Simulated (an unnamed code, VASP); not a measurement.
# Al2Se3 (alpha-Al2Se3 ferroelectric layer 3 layers, AB): VASP beside the unnamed code

Wanted: the spread between two codes on one cell, functional and k mesh. Of the first pair: The structure shown is the start of the unnamed-code relaxation below; VASP solves that cell, so the two are compared at the walk's first step.

Method: plane waves, with VASP 6.6.1 beside it; PBE with D3(BJ), in the unnamed code.

### Step 1. The starting structure

The cell holds 15 atoms: 9 Se and 6 Al. Cell: a = 3.790 Å, b = 3.790 Å, c = 83.036 Å, α = 90.0°, β = 90.0°, γ = 120.0°. Vacuum lies along c.

As a file:

```cif
data_structure
_symmetry_space_group_name_H-M 'P 1'
_symmetry_Int_Tables_number 1
_cell_length_a 3.7900
_cell_length_b 3.7900
_cell_length_c 83.0364
_cell_angle_alpha 90.000
_cell_angle_beta 90.000
_cell_angle_gamma 120.000
_cell_volume 1032.95
loop_
_atom_site_label
_atom_site_type_symbol
_atom_site_fract_x
_atom_site_fract_y
_atom_site_fract_z
_atom_site_occupancy
Se1 Se 0.00000 0.00000 0.34322 1
Se2 Se 0.33333 0.66667 0.38754 1
Se3 Se 0.00000 0.00000 0.42285 1
Se4 Se 0.66667 0.33333 0.46019 1
Se5 Se 0.00000 0.00000 0.50450 1
Se6 Se 0.66667 0.33333 0.53981 1
Se7 Se 0.00000 0.00000 0.57715 1
Se8 Se 0.33333 0.66667 0.62147 1
Se9 Se 0.00000 0.00000 0.65678 1
Al10 Al 0.33333 0.66667 0.35852 1
Al11 Al 0.66667 0.33333 0.40780 1
Al12 Al 0.00000 0.00000 0.47548 1
Al13 Al 0.33333 0.66667 0.52476 1
Al14 Al 0.33333 0.66667 0.59244 1
Al15 Al 0.66667 0.33333 0.64172 1
```

### Step 2. The unnamed code: relaxation, PBE with D3(BJ)

The unnamed code runs on its PAW soft_1 files.

The two programs are compared at the cell with which this relaxation starts, whose forces are those of its first step.

File input.yaml:

```yaml
crystal:
  lattice:
    - [3.79, 0.0, 0.0]
    - [-1.895, 3.2822362803, 0.0]
    - [0.0, 0.0, 83.0363553837]
  atoms:
    - { symbol: Se, position: [0.0, 0.0, 0.3432231565] }
    - { symbol: Al, position: [0.3333333333, 0.6666666667, 0.358517504] }
    - { symbol: Se, position: [0.3333333333, 0.6666666667, 0.3875409359] }
    - { symbol: Al, position: [0.6666666667, 0.3333333333, 0.4077987082] }
    - { symbol: Se, position: [0.0, 0.0, 0.4228523554] }
    - { symbol: Se, position: [0.6666666667, 0.3333333333, 0.4601854005] }
    - { symbol: Al, position: [0.0, 0.0, 0.4754797481] }
    - { symbol: Se, position: [0.0, 0.0, 0.5045031799] }
    - { symbol: Al, position: [0.3333333333, 0.6666666667, 0.5247609522] }
    - { symbol: Se, position: [0.6666666667, 0.3333333333, 0.5398145995] }
    - { symbol: Se, position: [0.0, 0.0, 0.5771476446] }
    - { symbol: Al, position: [0.3333333333, 0.6666666667, 0.5924419921] }
    - { symbol: Se, position: [0.3333333333, 0.6666666667, 0.6214654239] }
    - { symbol: Al, position: [0.6666666667, 0.3333333333, 0.6417231963] }
    - { symbol: Se, position: [0.0, 0.0, 0.6567768435] }
  periodic: [true, true, false]
kpoints:
  mp_grid: { grid: [12, 12, 1] }
hamiltonian:
  xc: pbe
  dispersion: d3bj
  pseudopotentials: { kind: paw, paw: { folder: soft_1 } }
scf:
  occupations: { method: fermi_dirac, width: 0.05 }
  convergence: { dr2_threshold: 1.0e-09 }
relax:
  f_tol: 0.004
  max_steps: 90
  cell: {}
output:
  write_potential: true
  write_density: true
  volumetric_format: npy
```

Launch:

```console
$ dft run input.yaml --threads 4 --pin off --max-ram 12288MiB --backend cpu --events-out ev --progress --plain --runs-dir out
```

Numbers of over 12 decimals in the logs are rounded to 6 here.

Output:

```text
Warning: relax.cell: scf.convergence.dr2_threshold = 1e-9 eV is looser than the 1.1550732775e-10 eV advised for a relaxation that steers and ends on the stress (1e-10 eV for each atom of the cell: 15, times the square of relax.cell.stress_2d_tol = 0.05 N/m over 36.0 Å (the atoms' height at the walk's start and 5 Å past either face), 1.387e-2 GPa, over a crystal's default 0.05). What an SCF threshold leaves in a stress goes as its square root, and in the free energy as the threshold itself, and one threshold admits the most on a small cell: [figures from the program's tests cut] Set scf.convergence.dr2_threshold to 1.1550732775e-10 eV or tighter. [rest of the remark cut]
Engine: dft, aarch64-unknown-linux-gnu
Pseudopotentials: kind: paw
Pseudopotential: Se, paw, valence charge 16, recommended cutoff 420 eV (normal), soft_1/Se.paw
Pseudopotential: Al, paw, valence charge 3, recommended cutoff 420 eV (normal), soft_1/Al.paw
Functional definition: PBE
  parameter kappa = 0.804
  parameter beta = 0.066725
  exchange = pbe_x(kappa = kappa, mu = beta*pi^2/3)
  correlation = pbe_c(beta = beta)
Crystal: 15 atoms, lattice volume = 1032.945 Å³
Basis set: ecut = 420 eV, 20257 PW (Γ), exchange–correlation on 54×54×1152 points (8 copies of the dense FFT grid, shifted against one another)
Bands: 98, of which v1, the nominal top of the filled ones, is band 81 counted from 1 (80 counted from 0)
Symmetry: 6 space group operations
Space group: P3m1 (ITA 156), of the structure as read, at distance tolerance 1.0e-4 Å
k-points: 19 of 144 (time reversal used)
Non-local potential: Se, projectors of the file, l = 0: 2, l = 1: 2, l = 2: 3, l = 3: 1
Non-local potential: Al, projectors of the file, l = 0: 2, l = 1: 2, l = 2: 1
PAW form: soft (Blöchl's): semilocal exchange-correlation on the pseudo side does not see the compensation charge
PAW one-centre angular grid: Se, 590 points (default); XC on 64 Gauss nodes
PAW one-centre angular grid: Al, 110 points (default); XC on 64 Gauss nodes
Initial density: superposition of atomic densities (neutral atoms: chi_scale 0, normalization atom)
Initial wavefunctions: pseudopotential atomic-orbital guess
Functional: x = pbe(κ = 0.804, μ = 0.219515), c = pbe(β = 0.066725)
SCF iter   1: F=—  HF=-52464.599270 eV  |F-HF|=—  |Δ(HF+E_count)|=         —  Δρ=1.91e-2  dr2=7.77e0  ethr=3.10e-3  ⟨swp⟩=11.9  Hψ=9680  notcnv=0  defer=21
preconditioner: auto → Resta (q_TF=auto, 2.004 Å⁻¹)  ε∞=2.0  [insulator: Δε(μ)=2.115 eV  Ē_g=9.575 eV  σ=0.050 eV  W_gap=1.00  n_scr=142 (ndim 8)  ℏωp=9.8 eV  f_vac=0.642  D(μ)=0.00/eV (n_scr^D=0)  ε∞_Penn≈2.0  vacuum switching on, ρ_ref=6.6e-3 e/Å³]
SCF iter   2: F=—  HF=-52480.550550 eV  |F-HF|=—  |Δ(HF+E_count)|=    1.60e1  Δρ=4.09e-2  dr2=6.36e3  ethr=3.10e-3  ⟨swp⟩=5.9  Hψ=3297  notcnv=0  defer=176  recentre
preconditioner: auto → LDOS  [metal: Δε(μ)=0.060 eV  Ē_g=8.096 eV  σ=0.050 eV  W_gap=0.29  n_scr=142 (ndim 8)  ℏωp=9.5 eV  f_vac=0.643  D(μ)=4.58/eV (n_scr^D=22)  β→1.0]
SCF iter   3: F=—  HF=-52464.383545 eV  |F-HF|=—  |Δ(HF+E_count)|=    1.62e1  Δρ=1.83e-2  dr2=7.18e0  ethr=3.10e-3  ⟨swp⟩=4.0  Hψ=3346  notcnv=0  defer=70
SCF iter   4: F=—  HF=-52464.102293 eV  |F-HF|=—  |Δ(HF+E_count)|=   2.81e-1  Δρ=1.62e-2  dr2=6.17e0  ethr=3.10e-3  ⟨swp⟩=1.8  Hψ=2247  notcnv=0  defer=73
SCF iter   5: F=—  HF=-52463.805970 eV  |F-HF|=—  |Δ(HF+E_count)|=   2.96e-1  Δρ=1.40e-2  dr2=5.06e0  ethr=3.10e-3  ⟨swp⟩=2.0  Hψ=2325  notcnv=0  defer=131
SCF iter   6: F=—  HF=-52463.109490 eV  |F-HF|=—  |Δ(HF+E_count)|=   6.96e-1  Δρ=6.02e-3  dr2=1.71e0  ethr=3.10e-3  ⟨swp⟩=2.8  Hψ=2461  notcnv=0  defer=158
SCF iter   7: F=—  HF=-52463.046267 eV  |F-HF|=—  |Δ(HF+E_count)|=   6.32e-2  Δρ=2.16e-3  dr2=1.28e0  ethr=1.06e-3  ⟨swp⟩=2.0  Hψ=2621  notcnv=0  defer=185
SCF iter   8: F=—  HF=-52463.014468 eV  |F-HF|=—  |Δ(HF+E_count)|=   3.18e-2  Δρ=8.98e-4  dr2=8.43e-1  ethr=7.88e-4  ⟨swp⟩=2.5  Hψ=2149  notcnv=0  defer=186
SCF iter   9: F=—  HF=-52463.008162 eV  |F-HF|=—  |Δ(HF+E_count)|=   6.31e-3  Δρ=7.15e-4  dr2=8.40e-1  ethr=5.21e-4  ⟨swp⟩=2.6  Hψ=2427  notcnv=0  defer=176
SCF iter  10: F=—  HF=-52466.472110 eV  |F-HF|=—  |Δ(HF+E_count)|=    3.46e0  Δρ=2.44e-2  dr2=1.94e3  ethr=5.18e-4  ⟨swp⟩=5.7  Hψ=4436  notcnv=0  defer=176  recentre
SCF iter  11: F=—  HF=-52463.000228 eV  |F-HF|=—  |Δ(HF+E_count)|=    3.47e0  Δρ=5.79e-4  dr2=7.86e-1  ethr=5.18e-4  ⟨swp⟩=3.9  Hψ=2983  notcnv=0  defer=135
[...]
SCF converged after 7 iterations
Free energy (F): -52463.592606 eV
Harris-Foulkes:  -52463.592606 eV  (|F-HF|=1.62e-9)
Internal energy: -52463.582642 eV  (E = F + TS)
E sigma→0 (E₀):  -52463.587624 eV
Entropy (-TS):   -0.009964 eV (-0.664 meV/atom)
Fermi energy:    -4.697063 eV
--- Per-component energies (eV) ---
  E_band       = -5516.213453
  E_kinetic    = 1143.414894
  E_local      = -2267206.592117  (includes V_loc(G=0)·N_el)
  E_nonlocal   = -3134.704744
  E_hartree    = 1133194.365771
  E_xc         = -997.540852
  E_vxc        = -995.747179  (∫ρ·V_xc dr)
  E_paw        = -21984.926563  (= ΣΔE_a)
  E_vpaw       = -1711.311423  (= ΣTr[D̂ρ^β])
  E_aug_tail   = -0.003297  (compensation charges beyond the density's cutoff)
  E_ewald      = 1106526.964728
  E_disp       = -4.560463  (pairwise vdW)
  E_smearing   = -0.009964  (= −TS)
  E_closure    = -0.000000  (closes the sum)
  Σ components = -52463.592606   (vs F -52463.592606, Δ=0.00e0)
--- Forces (eV/Å), atoms counted from 1 ---
  atom   1  Se     0.00000000     0.00000000     0.00042219
  atom   2  Al    -0.00000000    -0.00000000     0.00017734
  atom   3  Se     0.00000000     0.00000000    -0.00111202
  atom   4  Al     0.00000000     0.00000000     0.00227263
  atom   5  Se    -0.00000000    -0.00000000    -0.00149583
  atom   6  Se     0.00000000     0.00000000    -0.00069181
  atom   7  Al    -0.00000000    -0.00000000     0.00026606
  atom   8  Se     0.00000000     0.00000000     0.00018026
  atom   9  Al     0.00000000     0.00000000    -0.00047778
  atom  10  Se    -0.00000000    -0.00000000     0.00005165
  atom  11  Se     0.00000000     0.00000000    -0.00136963
  atom  12  Al    -0.00000000    -0.00000000     0.00017485
  atom  13  Se     0.00000000     0.00000000     0.00110172
  atom  14  Al     0.00000000     0.00000000    -0.00016549
  atom  15  Se    -0.00000000    -0.00000000     0.00067000
  max |Σ_I F_I| component: 4.12e-6 eV/Å
--- 2D stress c σ (N/m, compression-positive) ---
       -0.008358       0.000000      -0.000000
        0.000000      -0.008358      -0.000000
       -0.000000      -0.000000      -0.000000
  P = ½ c Tr σ = -0.0084 N/m
--- Band table (eV; the first three rows and the last of 19) ---
  k-point 0: bands = [... 77 lower, -5.2342, -5.2342, -4.7835, -4.7835, -4.4591, -3.5561, -3.0384, -2.7354, ... 13 higher]
  k-point 1: bands = [... 77 lower, -5.5580, -5.4288, -5.1285, -4.7404, -4.0421, -3.1265, -2.7112, -2.3521, ... 13 higher]
  k-point 2: bands = [... 77 lower, -5.8007, -5.6331, -5.5689, -4.7663, -3.5895, -2.9072, -2.6271, -2.3995, ... 13 higher]
  k-point 18: bands = [... 77 lower, -6.9279, -6.7334, -6.1226, -5.1928, -4.2259, -3.4419, -3.1078, -2.5108, ... 13 higher]
  the weakly bound empty levels are not read free of the cell's end (no_gap_told)
--- Relaxed structure (7 steps of the walk, 7 accepted, 1 SCFs on fresh bases) ---
  F+E_penalty+E_count = -52463.59260648 eV   max|allowed force component| = 2.272e-3 eV/Å   (the final SCF, on the basis selected at the relaxed cell)
  cell:  # Å, volume = 1004.6390 Å³
    - [3.737710, -1.9351342474751213e-18, 0]
    - [-1.868855, 3.236951, 0]
    - [0, 0, 83.0363553837]
  atoms:
    - { symbol: Se, position: [-4.7141200895346154e-18, -1.9737298213655542e-17, 0.349399] }
    - { symbol: Al, position: [0.333333, 0.666667, 0.363039] }
    - { symbol: Se, position: [0.333333, 0.666667, 0.390970] }
    - { symbol: Al, position: [0.666667, 0.333333, 0.409634] }
    - { symbol: Se, position: [-1.549678345430705e-17, -1.973729821365554e-17, 0.424596] }
    - { symbol: Se, position: [0.666667, 0.333333, 0.463080] }
    - { symbol: Al, position: [-1.6933023666358412e-17, -1.973729821365554e-17, 0.476633] }
    - { symbol: Se, position: [-1.94793164464247e-17, -1.973729821365554e-17, 0.504609] }
    - { symbol: Al, position: [0.333333, 0.666667, 0.523215] }
    - { symbol: Se, position: [0.666667, 0.333333, 0.538191] }
    - { symbol: Se, position: [-2.2485361658889364e-17, -1.973729821365554e-17, 0.576018] }
    - { symbol: Al, position: [0.333333, 0.666667, 0.589582] }
    - { symbol: Se, position: [0.333333, 0.666667, 0.617573] }
    - { symbol: Al, position: [0.666667, 0.333333, 0.636309] }
    - { symbol: Se, position: [-3.2856191814211224e-17, -1.973729821365554e-17, 0.651384] }
```

Run time: 13 min. Hardware: 4 threads of Arm Neoverse V1, shared host; peak memory 3 GiB.

In the SCF lines HF is the Harris–Foulkes energy and dr2 the Hartree energy of the density residual, in eV; the loop may stop once dr2 is under the threshold and the program's other checks hold. Hψ counts applications of the Hamiltonian.

[end of part 1 of 2]

[Lines on the potential files, build, host, timing and source positions are cut from VASP's logs without a mark.]

[Logs are printed without paths, hosts, clocks, repeated set-up lines and the standing remarks that a program may print on its own settings, such as how far it seeks lower states.]

[Hosts, paths, dates, database ids (printed as entryN), source tags and the programs' standing remarks are cut or masked in the printed files.]

[VASP runs that did not converge can be left out without a line of their own.]
